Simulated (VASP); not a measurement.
Calculation: AM05 GGA, VASP's PBE PAW potentials (set 64) (plane waves; VASP).

A VASP calculation is set up with these files.

INCAR:
```
ALGO  =  Normal
EDIFF  =  1E-7
ENCUT  =  520
GGA  =  AM
ISIF  =  2
ISMEAR  =  -5
LASPH  =  .TRUE.
LCHARG  =  .TRUE.
LMAXMIX  =  6
LORBIT  =  11
LREAL  =  .FALSE.
LWAVE  =  .FALSE.
NEDOS  =  601
NELM  =  100
PREC  =  Accurate
SYSTEM  =  HgSe
```

**KPOINTS**
```
K-points
0
Gamma
  12 12 12
```

File POSCAR:
```
HgSe
4.3608110
  0.0000000000   0.7071068097   0.7071068097
  0.7071068097   0.0000000000   0.7071068097
  0.7071068097   0.7071068097   0.0000000000
Hg Se
1 1
Cart
  0.0000000000   0.0000000000   0.0000000000
  0.3535534048   0.3535534048   0.3535534048
```

POTCAR, in this order: Hg Se (PBE.64 set). Program: vasp_std.

Unless said otherwise, spin-orbit coupling is left out, though it shifts the bands of the heavy elements here.

Q: Estimate the energy per atom (σ→0), band gap (on the k-mesh).

A: 
The energy per atom (σ→0) comes out as -2.152 eV/atom. The band gap (on the k-mesh) is none (metal, semimetal or under 0.01 eV).

File OSZICAR:
```
...
DAV:   8    -0.430363211576E+01    0.13529E-02   -0.15638E-02  1957   0.180E+00    0.211E-01
DAV:   9    -0.430348530005E+01    0.14682E-03   -0.20715E-03  2212   0.718E-01    0.822E-02
DAV:  10    -0.430349140001E+01   -0.61000E-05   -0.18664E-04  1947   0.198E-01    0.293E-02
DAV:  11    -0.430351397906E+01   -0.22579E-04   -0.72167E-05  1907   0.944E-02    0.171E-02
DAV:  12    -0.430351147047E+01    0.25086E-05   -0.12263E-05  2192   0.553E-02    0.609E-03
DAV:  13    -0.430351203102E+01   -0.56055E-06   -0.21834E-06  1902   0.109E-02    0.231E-03
DAV:  14    -0.430351201407E+01    0.16950E-07   -0.35554E-07  2084   0.667E-03
   1 F= -.43035120E+01 E0= -.43035120E+01  d E =0.000000E+00
```

The compound is HgSe in the zinc blende structure. It was relaxed first.
